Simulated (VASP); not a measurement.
The input files of a VASP run:

INCAR:
```
SYSTEM = BN
PREC = Accurate
ENCUT = 520
EDIFF = 1E-6
NELM = 40
ALGO = Normal
LREAL = .FALSE.
LASPH = .TRUE.
ISMEAR = 0
SIGMA = 0.05
GGA = PE
LWAVE = .FALSE.
LCHARG = .FALSE.
ISIF = 2
```

POSCAR:
```
BN
1
    0.0000000000     1.8436500000     1.8436500000
    1.8436500000     0.0000000000     1.8436500000
    1.8436500000     1.8436500000     0.0000000000
B N
1 2
Direct
  0.0000000000   0.0000000000   0.0000000000
  0.2500000000   0.2500000000   0.2500000000
  0.3000000000   0.3000000000   0.3000000000
```

### KPOINTS
```
Automatic mesh
0
Gamma
9 9 9
0 0 0
```

POTCAR, in this order: B N (PBE.64 set). Program: vasp_std.

Problem. What happens when VASP runs on this input?

Solution. There is a fault: one atom is typed twice, on or next to the same site. The run ends without an error.

### standard output
```
 POSCAR found type information on POSCAR B N
 POSCAR found :  2 types and       3 ions
 Reading from existing POTCAR
 Reading from existing POTCAR
 LDA part: xc-table for (Slater+PW92), standard interpolation

 -----------------------------------------------------------------------------
|                                                                             |
|           W    W    AA    RRRRR   N    N  II  N    N   GGGG   !!!           |
|           W    W   A  A   R    R  NN   N  II  NN   N  G    G  !!!           |
|           W    W  A    A  R    R  N N  N  II  N N  N  G       !!!           |
|           W WW W  AAAAAA  RRRRR   N  N N  II  N  N N  G  GGG   !            |
|           WW  WW  A    A  R   R   N   NN  II  N   NN  G    G                |
|           W    W  A    A  R    R  N    N  II  N    N   GGGG   !!!           |
|                                                                             |
|     The distance between some ions is very small. Please check the          |
|     nearest-neighbor list in the OUTCAR file.                               |
|     I HOPE YOU KNOW WHAT YOU ARE DOING!                                     |
|                                                                             |
 -----------------------------------------------------------------------------

 POSCAR, INCAR and KPOINTS ok, starting setup
 WAVECAR not read
 entering main loop
       N       E                     dE             d eps       ncg     rms          rms(c)
DAV:   1     0.547993719368E+03    0.54799E+03   -0.10079E+04  1740   0.134E+03
DAV:   2     0.473722509184E+03   -0.74271E+02   -0.72297E+02  1986   0.389E+02
DAV:   3     0.470907370485E+03   -0.28151E+01   -0.27775E+01  1974   0.675E+01
DAV:   4     0.470877108884E+03   -0.30262E-01   -0.30214E-01  1988   0.608E+00
DAV:   5     0.470876727893E+03   -0.38099E-03   -0.38096E-03  2034   0.528E-01    0.468E+02
DAV:   6     0.491107614008E+03    0.20231E+02   -0.40881E+01  2094   0.787E+01    0.960E+01
DAV:   7     0.493327120089E+03    0.22195E+01   -0.60764E+00  1884   0.312E+01    0.736E+00
DAV:   8     0.493479823511E+03    0.15270E+00   -0.31880E-01  1940   0.683E+00    0.671E+00
DAV:   9     0.493491331198E+03    0.11508E-01   -0.15739E-02  1902   0.148E+00    0.167E+00
DAV:  10     0.493491998630E+03    0.66743E-03   -0.26032E-03  1944   0.584E-01    0.292E-01
DAV:  11     0.493492027295E+03    0.28665E-04   -0.12784E-04  1878   0.118E-01    0.132E-01
DAV:  12     0.493492019289E+03   -0.80051E-05   -0.65424E-06  1942   0.290E-02    0.161E-02
DAV:  13     0.493492019145E+03   -0.14395E-06   -0.25332E-07   982   0.586E-03
   1 F= 0.49349202E+03 E0= 0.49349400E+03  d E =-.395434E-02
```

**OUTCAR**
```
------------------------ aborting loop because EDIFF is reached ----------------------------------------
  FORCE on cell =-STRESS in cart. coord.  units (eV):
  Direction    XX          YY          ZZ          XY          YZ          ZX
  --------------------------------------------------------------------------------------
  Total      369.5695169    369.5695169    369.5695169    326.4188908    326.4188908    326.4188908
  in kB    47243.4163688  47243.4163688  47243.4163688  41727.3148021  41727.3148021  41727.3148021
  external PRESSURE =   47243.4163688 kB  Pullay stress =       0.0000000 kB
  volume of cell :       12.53
      direct lattice vectors                 reciprocal lattice vectors
     0.000000000  1.843650000  1.843650000    -0.271201150  0.271201150  0.271201150
     1.843650000  0.000000000  1.843650000     0.271201150 -0.271201150  0.271201150
     1.843650000  1.843650000  0.000000000     0.271201150  0.271201150 -0.271201150
  FREE ENERGIE OF THE ION-ELECTRON SYSTEM (eV)
  ---------------------------------------------------
  free  energy   TOTEN  =       493.4920191454 eV

  energy  without entropy=      493.4959734831  energy(sigma->0) =      493.49399631
```
(Selected blocks of OUTCAR.)

To mend it, correct POSCAR.
**POSCAR**
```
BN
1
    0.0000000000     1.8436500000     1.8436500000
    1.8436500000     0.0000000000     1.8436500000
    1.8436500000     1.8436500000     0.0000000000
B N
1 1
Direct
  0.0000000000   0.0000000000   0.0000000000
  0.2500000000   0.2500000000   0.2500000000
```
The mended run (PBE GGA, plane waves, VASP's PBE PAW potentials (set 64)) converges, and its OSZICAR ends with
```
   1 F= -.17417216E+02 E0= -.17417216E+02  d E =-.732767E-21
```

In the faulty run, the doubled N atom makes the electron count odd (13), and without spin polarisation this forces a metal. The mended cell has 8 electrons and a gap.
